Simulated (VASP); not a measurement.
# YScO3 (P2_1/m) in VASP: further runs

YScO3 is run at these levels: PBE; tasks: single point.

All numbers are computed with VASP 6.6.1; they aren't measurements. Logs are shortened: lines on timing, memory, paths and dates and some standing lists are left out, and cuts for length are marked.

**1. The cell of the first run**

Symmetry: P2_1/m, No. 11, monoclinic system. Conventional cell: a = 5.881 Å, b = 3.815 Å, c = 5.945 Å, α = 90.00°, β = 98.79°, γ = 90.00°. Y (site symmetry m) has 7 O at 2.27 to 2.47 Å within 3.0 Å. O (site symmetry m) has 1 Sc at 2.00 Å and 3 Y at 2.30 to 2.35 Å and 4 O at 2.78 to 2.83 Å within 2.9 Å. Within 2.9 Å of O (site symmetry m) lie 1 Sc at 2.10 Å and 3 Y at 2.27 to 2.47 Å and 3 O at 2.78 to 2.83 Å. O (site symmetry m) has 3 Sc at 2.03 to 2.12 Å and 1 Y at 2.31 Å and 5 O at 2.58 to 2.78 Å within 2.8 Å. Sc (site symmetry m) has 5 O at 2.00 to 2.12 Å within 2.7 Å.

**2. Single point, PBE**

Input file INCAR:

```
  ALGO = Normal
  EDIFF = 1E-6
  ENCUT = 600
  GGA = PE
  GGA_COMPAT = False
  ISIF = 2
  ISMEAR = -1
  LASPH = True
  LCHARG = False
  LREAL = False
  LWAVE = False
  NBANDS = 51
  NELM = 120
  PREC = Accurate
  SIGMA = 0.02
```

Input file KPOINTS:

```
k-points
0
Gamma
  4 6 4
```

Input file POSCAR:

```
YScO3
1.0
    5.9294013750      0.0000000000      0.4241776147
    0.0000000000      3.8152880756      0.0000000000
    0.4812426744      0.0000000000      5.8617114260
Y O Sc
2 6 2
Direct
    0.7521878258      0.7500000000      0.0547610646
    0.2478121742      0.2500000000      0.9452389354
    0.3524743434      0.7500000000      0.1222846492
    0.6475256566      0.2500000000      0.8777153508
    0.0648644571      0.7500000000      0.7809348800
    0.3545059538      0.2500000000      0.5513491951
    0.6454940462      0.7500000000      0.4486508049
   -0.0648644571      0.2500000000      0.2190651200
    0.7130781634      0.2500000000      0.5338128663
    0.2869218366      0.7500000000      0.4661871337
```

Potentials or basis: VASP PAW PBE potentials, release 64 (Y_sv, O, Sc_sv).

Started as:

```sh
> cat potpaw_PBE.64/Y_sv/POTCAR potpaw_PBE.64/O/POTCAR potpaw_PBE.64/Sc_sv/POTCAR > POTCAR
> mpirun -np 1 vasp_std > vasp.out
```

OUTCAR:

```text
EDIFF = 1E-6
   ENCUT = 600
   GGA = PE
   ISIF = 2
   ISMEAR = -1
   LASPH = True
   LREAL = False
   NELM = 120
   PREC = Accurate

 ion  position               nearest neighbor table
   1  0.752  0.750  0.055-   5 2.27   4 2.30   4 2.30   7 2.31   3 2.35   8 2.47   8 2.47   9 3.38
                             9 3.38  10 3.39   2 3.49   2 3.49   9 3.65   9 3.65   2 3.69   2 3.69
   2  0.248  0.250  0.945-   8 2.27   3 2.30   3 2.30   6 2.31   4 2.35   5 2.47   5 2.47  10 3.38
                            10 3.38   9 3.39   1 3.49   1 3.49  10 3.65  10 3.65   1 3.69   1 3.69
   3  0.352  0.750  0.122-  10 2.00   2 2.30   2 2.30   1 2.35
   4  0.648  0.250  0.878-   9 2.00   1 2.30   1 2.30   2 2.35
   5  0.065  0.750  0.781-  10 2.10   1 2.27   2 2.47   2 2.47
   6  0.355  0.250  0.551-  10 2.03  10 2.03   9 2.12   2 2.31
   7  0.645  0.750  0.449-   9 2.03   9 2.03  10 2.12   1 2.31
   8  0.935  0.250  0.219-   9 2.10   2 2.27   1 2.47   1 2.47
   9  0.713  0.250  0.534-   4 2.00   7 2.03   7 2.03   8 2.10   6 2.12  10 3.24  10 3.24   1 3.38
                             1 3.38   2 3.39   1 3.65   1 3.65
  10  0.287  0.750  0.466-   3 2.00   6 2.03   6 2.03   5 2.10   7 2.12   9 3.24   9 3.24   2 3.38
                             2 3.38   1 3.39   2 3.65   2 3.65

  LATTYP: Found a simple monoclinic cell.
 ALAT       =     5.8814331037
 B/A-ratio  =     0.6487004117
 C/A-ratio  =     1.0107323029
 COS(beta)  =    -0.1527318662

  Lattice vectors:

 A1 = (   0.4812426744,   0.0000000000,   5.8617114260)
 A2 = (   0.0000000000,   3.8152880756,   0.0000000000)
 A3 = (  -5.9294013750,   0.0000000000,  -0.4241776147)

Analysis of symmetry for initial positions (statically):
=====================================================================
 Subroutine PRICEL returns:
 Original cell was already a primitive cell.

 Routine SETGRP: Setting up the symmetry group for a
 simple monoclinic supercell.

 Subroutine GETGRP returns: Found  4 space group operations
 (whereof  2 operations were pure point group operations)
 out of a pool of  4 trial point group operations.

The static configuration has the point symmetry S_2 .
 The point group associated with its full space group is C_2h.

Analysis of symmetry for dynamics (positions and initial velocities):
=====================================================================
 Subroutine PRICEL returns:
 Original cell was already a primitive cell.

 Routine SETGRP: Setting up the symmetry group for a
 simple monoclinic supercell.

[... 130 lines left out ...]
   TEBEG  =    0.0;   TEEND  =   0.0 temperature during run
   PSTRESS=    0.0 pullay stress
   NELECT =      80.0000    total number of electrons
   NUPDOWN=      -1.0000    fix difference up-down
   EMIN   =  10.00;   EMAX   =-10.00  energy-range for DOS
   EFERMI =   0.00;   METHOD = LEGACY
   ISMEAR =    -1;   SIGMA  =   0.02  broadening in eV -4-tet -1-fermi 0-gaus
   EFERMI_NEDOS =   21; number of points for ismear=-14 and -15
   IALGO  =     38    algorithm
   IMIX   =      4    mixing-type and parameters
     AMIX     =   0.40;   BMIX     =  1.00
     AMIX_MAG =   1.60;   BMIX_MAG =  1.00
  volume/ion in A,a.u.               =      13.18        88.96
  Fermi-wavevector in a.u.,A,eV,Ry     =   1.386022  2.619201 26.137556  1.921056
  Thomas-Fermi vector in A             =   2.510377
   LORBIT       =      0    0 simple, 1 ext, 2 COOP (PROOUT), +10 PAW based schemes
   GGA     = PE    functional components
   LHFCALC =     F    Hartree Fock is set to
   AEXX    =    0.0000 exact exchange contribution
   IVDW    =     0    specifies the selected vdW correction
   LEPSILON=     F    determine dielectric tensor
   LRPA    =     F    only Hartree local field effects (RPA)
 non-spin polarized calculation
  energy-cutoff  :      600.00
  volume of cell :      131.83
 maximum number of plane-waves:      4442
   NGX = 23   NGY = 15   NGZ = 23

 number of electron      80.0000012 magnetization

 Free energy of the ion-electron system (eV)
  ---------------------------------------------------
  ext. energy  EPLUGINS =         0.00000000
  ---------------------------------------------------
  free energy    TOTEN  =       -89.94964924 eV

  energy without entropy =      -89.94964924  energy(sigma->0) =      -89.94964924

 E-fermi :   2.7165     XC(G=0): -10.6699

 val. band max:        2.1862560579   @ k =   0.5000   0.3333   0.0000
 cond. band min:       6.4058942914   @ k =   0.0000   0.0000   0.0000
 fundamental gap:      4.2196382335
 Fermi energy:         2.7165137308

 k-point     1 :       0.0000    0.0000    0.0000
  band No.  band energies     occupation
      1     -44.8471      2.00000
      2     -44.8137      2.00000
      3     -37.4447      2.00000
      4     -37.3858      2.00000
      5     -23.8155      2.00000
      6     -23.6135      2.00000
[... 1285 lines left out ...]
     50       9.1582      0.00000
     51       9.2043      0.00000

 [... further k-points ...]

------------------------ aborting loop because EDIFF is reached ----------------------------------------

  FORCE on cell =-STRESS in cart. coord.  units (eV):
  Direction    XX          YY          ZZ          XY          YZ          ZX
  --------------------------------------------------------------------------------------
  -------------------------------------------------------------------------------------
  Total        2.1428157      2.5709888      2.5304470      0.0000000      0.0000000     -0.0968335
  in kB       26.0430005     31.2468602     30.7541293      0.0000000      0.0000000     -1.1768791
  external PRESSURE =      29.3479967 kB  Pullay stress =       0.0000000 kB

 VOLUME and BASIS-vectors are now :
 -----------------------------------------------------------------------------
  energy-cutoff  :      600.00
  volume of cell :      131.83
      direct lattice vectors                 reciprocal lattice vectors
     5.929401375  0.000000000  0.424177615     0.169647467  0.000000000 -0.013927946
     0.000000000  3.815288076  0.000000000     0.000000000  0.262103406  0.000000000
     0.481242674  0.000000000  5.861711426    -0.012276390  0.000000000  0.171606524

 POSITION                                       TOTAL-FORCE (eV/Angst)
 -----------------------------------------------------------------------------------
      4.48638      2.86147      0.64005         0.018060      0.000000     -0.011708
      1.92427      0.95382      5.64583        -0.018060      0.000000      0.011708
      2.14881      2.86147      0.86631        -0.007465      0.000000     -0.123097
      4.26183      0.95382      5.41958         0.007465     -0.000000      0.123097
      0.76043      2.86147      4.60513        -0.081330      0.000000      0.056440
      2.36734      0.95382      3.38222        -0.042422      0.000000      0.054375
      4.04330      2.86147      2.90367         0.042422      0.000000     -0.054375
      5.65022      0.95382      1.68076         0.081330      0.000000     -0.056440
      4.48502      0.95382      3.43153         0.115547     -0.000000      0.020684
      1.92562      2.86147      2.85436        -0.115547      0.000000     -0.020684
 -----------------------------------------------------------------------------------
    total drift:                               -0.000000      0.000000     -0.000000

  FREE ENERGIE OF THE ION-ELECTRON SYSTEM (eV)
  ---------------------------------------------------
  free  energy   TOTEN  =       -89.9496492407 eV

  energy  without entropy=      -89.9496492407  energy(sigma->0) =      -89.94964924
```

Wall time 8.7 min (1 thread of Oxide Virtual Turin-like, shared host); peak memory 0.42 GiB.

What came out:

- Free energy: -89.9496 eV
- Pressure: 2.9 GPa
- Largest force: 0.123 eV/Å
- Band gap on the k mesh: 4.22 eV (least direct gap 4.23 eV)

Forces on the atoms (eV/Å):
```
Y    0.018  0.000 -0.012
Y   -0.018  0.000  0.012
O   -0.007  0.000 -0.123
O    0.007  0.000  0.123
O   -0.081  0.000  0.056
O   -0.042  0.000  0.054
O    0.042  0.000 -0.054
O    0.081  0.000 -0.056
Sc   0.116  0.000  0.021
Sc  -0.116  0.000 -0.021
```

Stress tensor (GPa, compression positive):
```
 2.60  0.00 -0.12
 0.00  3.12  0.00
-0.12  0.00  3.08
```

A k mesh can miss the band edges.

**3. Single point, PBE**

This run uses another cell than the first one, of 13.82 Å³/atom.

Input file INCAR:

```
ALGO = Normal
EDIFF = 1E-6
ENCUT = 600
GGA = PE
GGA_COMPAT = F
ISIF = 2
ISMEAR = -1
LASPH = T
LCHARG = F
LREAL = F
LWAVE = F
NBANDS = 51
NELM = 120
PREC = Accurate
SIGMA = 0.02
```

KPOINTS is that of step 2.

Input file POSCAR:

```
YScO3
1.0
    6.1170864426      0.0000000000      0.5805510350
    0.0000000000      3.8537368210      0.0000000000
    0.6466949824      0.0000000000      5.9227820364
Y O Sc
2 6 2
Direct
    0.7531187987      0.7500000000      0.0442928128
    0.2468812013      0.2500000000      0.9557071872
    0.3495261229      0.7500000000      0.1334618382
    0.6504738771      0.2500000000      0.8665381618
    0.0791266369      0.7500000000      0.7956602244
    0.3559718521      0.2500000000      0.5576645095
    0.6440281479      0.7500000000      0.4423354905
   -0.0791266369      0.2500000000      0.2043397756
    0.7027654733      0.2500000000      0.5232556608
    0.2972345267      0.7500000000      0.4767443392
```

Potentials or basis: VASP PAW PBE potentials, release 64 (Y_sv, O, Sc_sv).

Started as:

```sh
> cat potpaw_PBE.64/Y_sv/POTCAR potpaw_PBE.64/O/POTCAR potpaw_PBE.64/Sc_sv/POTCAR > POTCAR
> mpirun -np 1 vasp_std > vasp.out
```

Wall time 9.8 min (1 thread of Oxide Virtual Turin-like, shared host); peak memory 0.44 GiB.

It converged, with:

- Free energy: -89.9941 eV
- Pressure: 0.3 GPa
- Largest force: 0.084 eV/Å
- Band gap on the k mesh: 3.97 eV (least direct gap 3.99 eV)

Forces on the atoms (eV/Å):
```
Y    0.007  0.000 -0.007
Y   -0.007  0.000  0.007
O    0.001  0.000 -0.084
O   -0.001  0.000  0.084
O   -0.038  0.000  0.052
O   -0.019  0.000  0.034
O    0.019  0.000 -0.034
O    0.038  0.000 -0.052
Sc   0.066  0.000  0.008
Sc  -0.066  0.000 -0.008
```

Stress tensor (GPa, compression positive):
```
 0.17  0.00 -0.11
 0.00  0.38  0.00
-0.11  0.00  0.46
```

Levels at points of the mesh, in eV from the valence-band top:
| k point | band 36 | band 37 | band 38 | band 39 | band 40 | band 41 | band 42 | band 43 | band 44 | band 45 |
| --- | --- | --- | --- | --- | --- | --- | --- | --- | --- | --- |
| (0.00, 0.00, 0.00) | -0.66 | -0.62 | -0.39 | -0.06 | -0.02 | 3.97 | 4.79 | 5.26 | 5.45 | 5.63 |
| (0.50, 0.00, 0.00) | -0.62 | -0.60 | -0.32 | -0.20 | -0.05 | 4.89 | 5.19 | 5.19 | 5.27 | 5.32 |
| (0.00, 0.50, 0.00) | -0.99 | -0.70 | -0.70 | -0.27 | -0.27 | 4.43 | 4.43 | 4.60 | 4.60 | 5.61 |
| (0.50, 0.50, 0.00) | -0.80 | -0.40 | -0.40 | -0.23 | -0.23 | 4.40 | 4.40 | 4.97 | 4.97 | 5.96 |
| (0.00, 0.00, 0.50) | -0.63 | -0.48 | -0.41 | -0.20 | -0.08 | 4.33 | 5.06 | 5.11 | 5.20 | 5.69 |
| (0.50, 0.00, 0.50) | -0.55 | -0.50 | -0.16 | -0.09 | -0.07 | 4.39 | 4.98 | 5.46 | 5.65 | 5.93 |
| (0.00, 0.50, 0.50) | -0.87 | -0.50 | -0.50 | -0.19 | -0.19 | 4.59 | 4.59 | 5.17 | 5.17 | 5.68 |
| (0.50, 0.50, 0.50) | -0.65 | -0.37 | -0.37 | -0.29 | -0.29 | 4.81 | 4.81 | 5.32 | 5.32 | 6.00 |
